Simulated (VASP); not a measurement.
Set up this calculation in VASP 6.6.1, as the native input.

```
Task                   : single point
Functional             : PBE
Potentials or basis    : VASP PAW PBE potentials, release 64 (Bi_d, O)
Cutoff                 : 520 eV
k mesh                 : 4 × 4 × 4
Occupations            : gaussian, width 0.1 eV
Spin                   : no spin polarisation
Dipole correction      : no
Further INCAR settings : ALGO = Normal; EDIFF = 1e-07; NBANDS = 34
```

The structure of BiO6 lies in POSCAR:

```
BiO6
1.0
    4.3218968600      0.0000000000      0.0000000000
    0.0000000000      4.3218968600      0.0000000000
    0.0000000000      0.0000000000      4.3218968600
Bi O
1 6
Direct
    0.0000000000      0.0000000000      0.0000000000
    0.1987293400      0.5000000000      0.5000000000
    0.5000000000      0.8012706600      0.5000000000
    0.5000000000      0.1987293400      0.5000000000
    0.8012706600      0.5000000000      0.5000000000
    0.5000000000      0.5000000000      0.1987293400
    0.5000000000      0.5000000000      0.8012706600
```

The cell was built by a generator and needn't be a form met in nature.

The cell isn't the ideal one: species swapped into the DyB6 type (Pm-3m, No. 221).

One way to write it, as run:

INCAR

```
SYSTEM = BiO6
  ALGO = Normal
  EDIFF = 1E-7
  ENCUT = 520
  GGA = PE
  ISIF = 2
  ISMEAR = 0
  LASPH = .TRUE.
  LCHARG = .TRUE.
  LELF = .TRUE.
  LREAL = .FALSE.
  LVHAR = .TRUE.
  LWAVE = .FALSE.
  NBANDS = 34
  NELM = 60
  PREC = Accurate
  SIGMA = 0.1
```

KPOINTS

```
k-points
0
G
  4 4 4
  0 0 0
```

Potentials or basis: VASP PAW PBE potentials, release 64 (Bi_d, O).

Run with:

```console
$ cat potpaw_PBE.64/Bi_d/POTCAR potpaw_PBE.64/O/POTCAR > POTCAR
$ mpirun -np 1 vasp_std > vasp.out
```

It gave:

```json
{"Pressure": "29.9 GPa", "Largest force": "6.302 eV/Å", "Band gap on the k mesh": "none (metal or under the smearing width)"}
```

Caveat: the k mesh is coarse (spacing up to 0.36 Å⁻¹), so the values aren't converged; the pressure on the cell as given is tens of GPa; spin-orbit coupling is left out, which moves the levels of the heavy elements; an odd number of electrons without spin polarisation forces a metal; a magnetic or distorted state may lie lower.

It took 21 s on 1 thread of Intel(R) Xeon(R) Platinum 8259CL CPU @ 2.50GHz (Skylake/Cascade Lake), on a shared host, peak memory 0.18 GiB.
